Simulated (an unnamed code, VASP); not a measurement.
## Nb2NF2 in VASP and in the unnamed code

```
Nb N F
1.0
     3.10412    0.00000    0.00000
    -1.55206    2.68825    0.00000
     0.00000    0.00000   34.00000
Nb N F
2 1 2
Direct
  0.33333 0.66667 0.53681
  0.66667 0.33333 0.46319
  0.00000 0.00000 0.50000
  0.66667 0.33333 0.56780
  0.33333 0.66667 0.43220
```

The cell was built by a generator and needn't be a form met in nature.

Alike in both runs: task single point; functional PBE; dispersion D3(BJ); k mesh 6 × 6 × 1; occupations gaussian, width 0.1 eV; no spin polarisation.

|  | VASP | unnamed code |
| --- | --- | --- |
| version | VASP 6.6.1 | unnamed code |
| potentials or method | VASP PAW PBE potentials, release 64 (Nb_sv, N, F) | scalar-relativistic, plane waves, PAW |
| plane-wave cutoff (eV) | 520 | 420 |
| valence electrons in the cell | 45 | 45 |

```tsv
	VASP	unnamed code	unnamed code less VASP
gap on the k mesh at the Fermi level (eV)	none	none	-
rms of the force components (eV/Å)	2.488	2.481	-0.0070
work function, face that differs most (eV)	1.88	1.95	+0.069
```

Atom by atom the forces differ by 0.009 eV/Å (rms over components). A gap of «none» marks a metal or a gap that the smearing closes.

Caveats: the k mesh is coarse (spacing up to 0.39 Å⁻¹), so the values aren't converged; an odd number of electrons without spin polarisation forces a metal; a magnetic or distorted state may lie lower.

Run times:

|  | VASP | unnamed code |
| --- | --- | --- |
| wall time | not given | 5.3 s |
| run on | 1 core | 1 thread |
| processor | Intel Xeon Platinum 8175M (Skylake/Cascade Lake) | Intel Xeon Platinum 8259CL (Skylake/Cascade Lake) |
| launch command | `mpirun -np 1 vasp_std > vasp.out` | `dft run input.yaml --threads 1 --pin off --max-ram 3072MiB --backend cpu --events-out ev --progress --plain --runs-dir out` |

Each time is that of a single run on a shared host, so it is rough. A time includes anything else that the run computed. The unnamed code was a development build. These times show the scale of the cost.
